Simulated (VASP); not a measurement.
# CaCuF4 (P1) in VASP: single point with PBE

Aim: the single point of CaCuF4 with PBE.

Program: VASP 6.6.1. These are calculated values, not measurements. Logs are shortened: lines on timing, memory, paths and dates and some standing lists are left out, and cuts for length are marked.

### 1 The cell of the first run

The typed cell holds 12 atoms: a = 5.152 Å, b = 5.342 Å, c = 6.333 Å, α = 62.99°, β = 64.96°, γ = 88.58°.

### 2 Single point, PBE

The input, POSCAR:

```
CaCuF4
1.0
    0.0649870000      5.1515500000     -0.0193350000
    5.3411450000      0.0649870000     -0.0744270000
    2.7744900000      2.6268230000     -5.0504870000
Ca Cu F
2 2 8
Direct
    0.2464770000      0.2709730000      0.4959380000
    0.7444590000      0.7719220000      0.5004420000
    0.5055220000      0.9965970000      0.0141090000
    0.9751220000      0.5026600000      0.9966760000
    0.7777240000      0.2751860000      0.7507660000
    0.3254920000      0.4616740000      0.7194040000
    0.4437430000      0.9407210000      0.7573770000
    0.9602580000      0.7796770000      0.7552580000
    0.7193680000      0.5542110000      0.2369290000
    0.1864060000      0.7060570000      0.2707500000
    0.0471720000      0.2324370000      0.2373360000
    0.5289870000      0.0282320000      0.2867810000
```

The input, INCAR.step1:

```
PREC = Accurate
ENCUT = 520
EDIFF = 1E-6
ISMEAR = -1
SIGMA = 0.1
LREAL = F
LASPH = T
NELM = 100
ALGO = Normal
ISIF = 2
LWAVE = F
LCHARG = T
LMAXMIX = 4
GGA = PE
NBANDS = 61
```

The input, KPOINTS.step1:

```
Automatic mesh
0
Gamma
  4 4 4
  0.5 0 0.5
```

The input, INCAR.step2:

```
PREC = Accurate
ENCUT = 520
EDIFF = 1E-6
ISMEAR = -5
SIGMA = 0.1
LREAL = F
LASPH = T
NELM = 100
ALGO = Normal
ISIF = 2
LWAVE = F
LCHARG = F
LMAXMIX = 4
GGA = PE
LORBIT = 11
NEDOS = 1001
ICHARG = 11
```

The input, KPOINTS.step2:

```
Automatic mesh
0
Gamma
  6 6 6
```

Potentials or basis: VASP PAW PBE potentials, release 64 (Ca_sv, Cu, F).

On the command line:

```
$ cat potpaw_PBE.64/Ca_sv/POTCAR potpaw_PBE.64/Cu/POTCAR potpaw_PBE.64/F/POTCAR > POTCAR
$ cp INCAR.step1 INCAR
$ cp KPOINTS.step1 KPOINTS
$ mpirun -np 1 vasp_std > vasp.out
$ cp INCAR.step2 INCAR
$ cp KPOINTS.step2 KPOINTS
$ mpirun -np 1 vasp_std > vasp.out
```

OUTCAR:

```text
PREC = Accurate
   ENCUT = 520
   EDIFF = 1E-6
   ISMEAR = -5
   LREAL = F
   LASPH = T
   NELM = 100
   ISIF = 2
   GGA = PE
   LORBIT = 11
   ICHARG = 11

 ion  position               nearest neighbor table
   1  0.246  0.271  0.496-  10 2.20   6 2.24   5 2.27  12 2.32   9 2.34  11 2.35   7 2.36   8 2.45

   2  0.744  0.772  0.500-  12 2.11   6 2.21   7 2.23  10 2.25   8 2.33  11 2.35   5 2.44   9 2.47

   3  0.506  0.997  0.014-   5 1.68  10 1.82  12 1.86   7 1.93
   4  0.975  0.503  0.997-   8 1.60   9 1.67  11 1.73   6 2.01
   5  0.778  0.275  0.751-   3 1.68   1 2.27   2 2.44
   6  0.325  0.462  0.719-   4 2.01   2 2.21   1 2.24
   7  0.444  0.941  0.757-   3 1.93   2 2.23   1 2.36
   8  0.960  0.780  0.755-   4 1.60   2 2.33   1 2.45
   9  0.719  0.554  0.237-   4 1.67   1 2.34   2 2.47
  10  0.186  0.706  0.271-   3 1.82   1 2.20   2 2.25
  11  0.047  0.232  0.237-   4 1.73   1 2.35   2 2.35
  12  0.529  0.028  0.287-   3 1.86   2 2.11   1 2.32

  LATTYP: Found a triclinic cell.
 ALAT       =     5.3420588353
 B/A-ratio  =     1.4064133141
 C/A-ratio  =     1.1526012278
 COS(alpha) =     0.0009770367
 COS(beta)  =     0.4004575990
 COS(gamma) =     0.7280539939

  Lattice vectors:

 A1 = (   5.3411450000,   0.0649870000,  -0.0744270000)
 A2 = (   5.4061320000,   5.2165370000,  -0.0937620000)
 A3 = (   2.5666550000,  -2.5618360000,   4.9760600000)

Analysis of symmetry for initial positions (statically):
=====================================================================
 Subroutine PRICEL returns:
 Original cell was already a primitive cell.

 Routine SETGRP: Setting up the symmetry group for a
 triclinic supercell.

 Subroutine GETGRP returns: Found  1 space group operations
 (whereof  1 operations were pure point group operations)
 out of a pool of  2 trial point group operations.

The static configuration has the point symmetry C_1 .

Analysis of symmetry for dynamics (positions and initial velocities):
=====================================================================
 Subroutine PRICEL returns:
 Original cell was already a primitive cell.

 Routine SETGRP: Setting up the symmetry group for a
 triclinic supercell.

 Subroutine GETGRP returns: Found  1 space group operations
 (whereof  1 operations were pure point group operations)
 out of a pool of  2 trial point group operations.

The dynamic configuration has the point symmetry C_1 .

 Subroutine INISYM returns: Found  1 space group operations
 (whereof  1 operations are pure point group operations),
 and found     1 'primitive' translations

----------------------------------------------------------------------------------------

                                     Primitive cell

  volume of cell :     137.6248

  direct lattice vectors                    reciprocal lattice vectors
     0.064987000  5.151550000 -0.019335000    -0.000964284  0.194506207  0.100635440
     5.341145000  0.064987000 -0.074427000     0.188679936 -0.001995070  0.102613847
     2.774490000  2.626823000 -5.050487000    -0.002776809 -0.000715236 -0.199898154

  length of vectors
     5.151996172  5.342058835  6.332883448     0.219000197  0.214787569  0.199918719

  position of ions in fractional coordinates (direct lattice)
     0.246477000  0.270973000  0.495938000
     0.744459000  0.771922000  0.500442000
     0.505522000  0.996597000  0.014109000
     0.975122000  0.502660000  0.996676000
     0.777724000  0.275186000  0.750766000
     0.325492000  0.461674000  0.719404000
     0.443743000  0.940721000  0.757377000
     0.960258000  0.779677000  0.755258000
     0.719368000  0.554211000  0.236929000
     0.186406000  0.706057000  0.270750000
     0.047172000  0.232437000  0.237336000
     0.528987000  0.028232000  0.286781000

  ion indices of the primitive-cell ions
   primitive index   ion index
                 1           1
                 2           2
                 3           3
                 4           4
                 5           5
                 6           6
                 7           7
                 8           8
                 9           9
                10          10
                11          11
                12          12

----------------------------------------------------------------------------------------

 KPOINTS: Automatic mesh

Automatic generation of k-mesh.
 Grid dimensions read from file:
 generate k-points for:    6    6    6

 Generating k-lattice:

  Cartesian coordinates                     Fractional coordinates (reciprocal lattice)
    -0.000160714  0.032417701  0.016772573     0.166666667  0.000000000  0.000000000
     0.031446656 -0.000332512  0.017102308     0.000000000  0.166666667  0.000000000
    -0.000462801 -0.000119206 -0.033316359     0.000000000  0.000000000  0.166666667

  Length of vectors
     0.036500033  0.035797928  0.033319786

  Shift w.r.t. Gamma in fractional coordinates (k-lattice)
     0.000000000  0.000000000  0.000000000

 TETIRR: Found    648 inequivalent tetrahedra from     1296

 Subroutine IBZKPT returns following result:
 ===========================================

 Found    112 irreducible k-points:

 Following reciprocal coordinates:
            Coordinates               Weight
  0.000000  0.000000  0.000000      1.000000
  0.166667  0.000000  0.000000      2.000000
  0.333333  0.000000  0.000000      2.000000
  0.500000  0.000000  0.000000      1.000000
 -0.000000  0.166667 -0.000000      2.000000
  0.166667  0.166667  0.000000      2.000000
[... 16 lines left out ...]
  0.333333  0.000000  0.166667      2.000000
  0.500000  0.000000  0.166667      2.000000
 [... further k-points ...]
   k-points           NKPTS =    112   k-points in BZ     NKDIM =    112   number of bands    NBANDS=     58
   number of dos      NEDOS =   1001   number of ions     NIONS =     12
   total plane-waves  NPLWV =  76800
   dimension x,y,z NGX =    40 NGY =   40 NGZ =   48
   dimension x,y,z NGXF=    80 NGYF=   80 NGZF=   96
   ions per type =               2   2   8
   NGX,Y,Z   is equivalent  to a cutoff of  12.91, 12.45, 12.60 a.u.
   NGXF,Y,Z  is equivalent  to a cutoff of  25.81, 24.90, 25.20 a.u.
 SYSTEM =  unknown system
   PREC   = accura    normal or accurate (medium, high low for compatibility)
   ISTART =      0    job   : 0-new  1-cont  2-samecut
   ICHARG =     11    charge: 1-file 2-atom 10-const
   ISPIN  =      1    spin polarized calculation?
   LNONCOLLINEAR =      F non collinear calculations
   LSORBIT =      F    spin-orbit coupling
   LASPH  =      T    aspherical Exc in radial PAW
   ENCUT  =  520.0 eV  38.22 Ry    6.18 a.u.   9.58  9.93 11.77*2*pi/ulx,y,z
   NELM   =    100;   NELMIN=  2; NELMDL=  0     # of ELM steps
   EDIFF  = 0.1E-05   stopping-criterion for ELM
   LREAL  =      F    real-space projection
[... 7 lines left out ...]
   TEBEG  =    0.0;   TEEND  =   0.0 temperature during run
   PSTRESS=    0.0 pullay stress
   NELECT =      98.0000    total number of electrons
   NUPDOWN=      -1.0000    fix difference up-down
   EMIN   =  10.00;   EMAX   =-10.00  energy-range for DOS
   EFERMI =   0.00;   METHOD = LEGACY
   ISMEAR =    -5;   SIGMA  =   0.10  broadening in eV -4-tet -1-fermi 0-gaus
   EFERMI_NEDOS =   21; number of points for ismear=-14 and -15
   IALGO  =     38    algorithm
   IMIX   =      4    mixing-type and parameters
     AMIX     =   0.40;   BMIX     =  1.00
     AMIX_MAG =   1.60;   BMIX_MAG =  1.00
  volume/ion in A,a.u.               =      11.47        77.39
  Fermi-wavevector in a.u.,A,eV,Ry     =   1.461901  2.762592 29.077746  2.137154
  Thomas-Fermi vector in A             =   2.578178
   LORBIT       =     11    0 simple, 1 ext, 2 COOP (PROOUT), +10 PAW based schemes
   GGA     = PE    functional components
   LHFCALC =     F    Hartree Fock is set to
   AEXX    =    0.0000 exact exchange contribution
   IVDW    =     0    specifies the selected vdW correction
   LEPSILON=     F    determine dielectric tensor
   LRPA    =     F    only Hartree local field effects (RPA)
 non-spin polarized calculation
 Fermi weights with tetrahedron method with Bloechl corrections
  energy-cutoff  :      520.00
  volume of cell :      137.62
 maximum number of plane-waves:      3731
 NGX is ok and might be reduce to    40

 number of electron      98.0000002 magnetization

 Free energy of the ion-electron system (eV)
  ---------------------------------------------------
  ext. energy  EPLUGINS =         0.00000000
  ---------------------------------------------------
  free energy    TOTEN  =       -54.94161405 eV

  energy without entropy =      -54.94161405  energy(sigma->0) =      -54.94161405

 E-fermi :   3.1584     XC(G=0): -10.3784

 val. band max:        3.1693420062   @ k =   0.3333   0.0000   0.5000
 cond. band min:       3.1372344432   @ k =   0.5000  -0.3333   0.3333
 fundamental gap:     -0.0321075630
 Fermi energy:         3.1584334817

 k-point     1 :       0.0000    0.0000    0.0000
  band No.  band energies     occupation
      1     -36.0423      2.00000
      2     -35.8022      2.00000
      3     -21.5484      2.00000
      4     -21.1613      2.00000
      5     -20.9915      2.00000
      6     -20.8189      2.00000
[... 50 lines left out ...]
     57      10.0895      0.00000
     58      10.5184      0.00000

 k-point     2 :       0.1667    0.0000    0.0000
  band No.  band energies     occupation
      1     -36.0418      2.00000
      2     -35.8026      2.00000
      3     -21.5543      2.00000
      4     -21.1563      2.00000
      5     -20.9690      2.00000
      6     -20.8289      2.00000
[... 50 lines left out ...]
     57      10.1996      0.00000
     58      10.4491      0.00000

 k-point     3 :       0.3333    0.0000    0.0000
  band No.  band energies     occupation
      1     -36.0408      2.00000
      2     -35.8033      2.00000
      3     -21.5585      2.00000
      4     -21.1468      2.00000
      5     -20.9679      2.00000
      6     -20.8575      2.00000
[... 1216 lines left out ...]
      3     -21.5566      2.00000
      4     -21.1369      2.00000
      5     -20.9841      2.00000
      6     -20.8476      2.00000
[... 50 lines left out ...]
     57      10.1563      0.00000
     58      10.4446      0.00000

 k-point    24 :       0.5000    0.0000    0.1667
  band No.  band energies     occupation
      1     -36.0404      2.00000
      2     -35.8036      2.00000
      3     -21.5561      2.00000
      4     -21.1200      2.00000
      5     -21.0406      2.00000
      6     -20.8262      2.00000
[... 50 lines left out ...]
     57      10.1600      0.00000
     58      10.3892      0.00000

 [... further k-points ...]
[... 5 lines left out ...]
  --------------------------------------------------------------------------------------
  -------------------------------------------------------------------------------------
  Total       18.8493329     19.5146950     28.5432712     -4.5516992     -1.3950807      5.1155805
  in kB      219.4369341    227.1828329    332.2901650    -52.9891921    -16.2410114     59.5536889
  external PRESSURE =     259.6366440 kB  Pullay stress =       0.0000000 kB

 VOLUME and BASIS-vectors are now :
 -----------------------------------------------------------------------------
  energy-cutoff  :      520.00
  volume of cell :      137.62
      direct lattice vectors                 reciprocal lattice vectors
     0.064987000  5.151550000 -0.019335000    -0.000964284  0.194506207  0.100635440
     5.341145000  0.064987000 -0.074427000     0.188679936 -0.001995070  0.102613847
     2.774490000  2.626823000 -5.050487000    -0.002776809 -0.000715236 -0.199898154

 POSITION                                       TOTAL-FORCE (eV/Angst)
 -----------------------------------------------------------------------------------
      2.83930      2.59009     -2.52966        -0.654534      0.275094     -0.313391
      5.55980      5.19986     -2.59932        -0.605700      0.741547     -0.405254
      5.39497      2.70605     -0.15521        -1.840367     -2.033114     -1.757551
      5.51342      7.67415     -5.08996        -4.758859      4.646819      0.234903
      3.60334      5.99650     -3.82725         2.524691      2.582867      3.375830
      4.48300      3.59654     -3.67399        -0.046118     -0.677524     -0.602383
      7.15470      4.33659     -3.90372        -0.236049     -0.476329      0.345465
      6.32223      6.98142     -3.89102         3.689446     -3.586164      5.497072
      3.66423      4.36425     -1.25176         2.841164     -2.435807     -3.510100
      4.53446      1.71738     -1.42357        -0.505620     -0.682950     -0.781274
      1.90303      0.88155     -1.21687        -1.638141      1.661989     -1.949043
      0.98084      3.48026     -1.46071         1.230087     -0.016429     -0.134272
 -----------------------------------------------------------------------------------
    total drift:                                0.031731      0.010524     -0.024313

  FREE ENERGIE OF THE ION-ELECTRON SYSTEM (eV)
  ---------------------------------------------------
  free  energy   TOTEN  =       -54.9416140543 eV

  energy  without entropy=      -54.9416140543  energy(sigma->0) =      -54.94161405

 total charge

# of ion       s       p       d       tot
------------------------------------------
    1        2.025   5.881   0.250   8.156
    2        2.029   5.889   0.277   8.195
    3        0.385   0.452   9.285  10.122
    4        0.474   0.626   9.131  10.230
    5        1.739   4.422   0.000   6.161
    6        1.739   4.368   0.000   6.107
    7        1.739   4.385   0.000   6.124
    8        1.741   4.425   0.000   6.166
    9        1.742   4.393   0.000   6.135
   10        1.738   4.412   0.000   6.150
   11        1.738   4.397   0.000   6.135
   12        1.740   4.407   0.000   6.147
--------------------------------------------------
tot         18.828  48.056  18.943  85.828
```

It took 12 min on 1 thread of AMD EPYC 9R45 (Zen 5), shared host; peak memory 0.73 GiB.

What came out:

| Item | Value |
| --- | --- |
| Valence electrons inside the program's atomic spheres | Ca 8.16, 8.20; Cu 10.12, 10.23; F 6.16, 6.11, 6.12, 6.17, 6.13, 6.15 (each value once) |
